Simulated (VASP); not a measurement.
```yaml
crystal:
  lattice:
    - [-2.22820, 2.29832, 2.24126]
    - [2.22820, -2.29832, 2.24126]
    - [2.22820, 2.29832, -2.24126]
  atoms:
    - { symbol: Eu, position: [0.00000, 0.00000, 0.00000] }
```

The base run (VASP): PBE GGA, plane waves, VASP's PBE PAW potentials (set 64). Run with 400 eV cut-off, 10×10×10 Γ-centred mesh, first-order Methfessel-Paxton smearing of 0.10 eV, potentials Eu_2.

The 4f electrons are frozen in the core of the lanthanide potential, so the 4f levels and their magnetism are missing from this metal.

One setting is varied; ΔE counts from the most expensive setting. The base run took about 20 core-seconds. The timings are rough (shared machines, no repeats); factors under 2 mean little.

Pressures at a finite cut-off, here 400 eV, hold a Pulay part, which wasn't tested here.

| setting | cost over the base run | electronic steps | ΔE (meV/atom) | pressure (GPa) |
|---|---|---|---|---|
| KPOINTS 1×1×1 Γ-centred mesh | about 1/10 | 11 | -4323.2 | 2.42 |
| KPOINTS 6×6×6 Γ-centred mesh | about 1/3 | 10 | 0.8 | -0.50 |
| KPOINTS 8×8×8 Γ-centred mesh | within a factor of 2 | 10 | 1.4 | -0.51 |
| base run | reference | 10 | 0.2 | -0.44 |
| KPOINTS 11×11×11 Γ-centred mesh | within a factor of 2 | 10 | 0.7 | -0.53 |
| KPOINTS 13×13×13 Γ-centred mesh | within a factor of 2 | 10 | 0.4 | -0.49 |
| KPOINTS 16×16×16 Γ-centred mesh | about 4 times | 10 | 0.0 | -0.51 |

Left out are runs that failed, have no time on record or changed the cell.

The compound is Eu in the bcc structure. The cell was not relaxed at this level, it is distorted from the ideal structure.
